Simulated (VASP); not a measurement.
All values below come from LDA (Ceperley-Alder, Perdew-Zunger), VASP's LDA PAW potentials (set 64) (plane waves; VASP 6.6.1).

The input files of a VASP run:

### INCAR
```
! general
SYSTEM  = InN
PREC    = Accurate
ENCUT   = 520
LREAL   = .False.
LASPH   = .True.

! electronic loop
EDIFF   = 1E-7
NELM    = 100
ALGO    = Normal
LMAXMIX = 4

! smearing
ISMEAR  = 1
SIGMA   = 0.1

! ions
IBRION  = 2
NSW     = 30
ISIF    = 4
EDIFFG  = -0.01

! output
LWAVE   = .False.
LCHARG  = .False.
```

**POSCAR**
```
InN
1
    1.7894196777    -3.0993658680     0.0000000000
    1.7894196777     3.0993658680     0.0000000000
    0.0000000000     0.0000000000     5.7732713596
In N
2 2
Direct
  0.6666670000   0.3333330000   0.4999186881
  0.3333330000   0.6666670000   0.9999186881
  0.6666670000   0.3333330000   0.8790813119
  0.3333330000   0.6666670000   0.3790813119
```

File KPOINTS:
```
Automatic mesh
0
gamma
10 10 6
0 0 0
```

POTCAR, in this order: In_d N (LDA.64 set). Program: vasp_std.

**Question.** What will the output report for the number of irreducible k-points (NKPTS), largest plane-wave count, number of space-group operations, FFT grid (NGX, NGY, NGZ)?

**Answer.** 
```json
{
 "number of irreducible k-points (NKPTS)": "56",
 "largest_plane_wave_count": "1762",
 "number_of_space_group_operations": "12",
 "FFT grid (NGX, NGY, NGZ)": "28 × 28 × 48"
}
```

The compound is InN in the wurtzite structure. This cell is one point of a volume scan, at 1.06 of the reference volume. Symmetry was kept, so distortions that lower it aren't found.
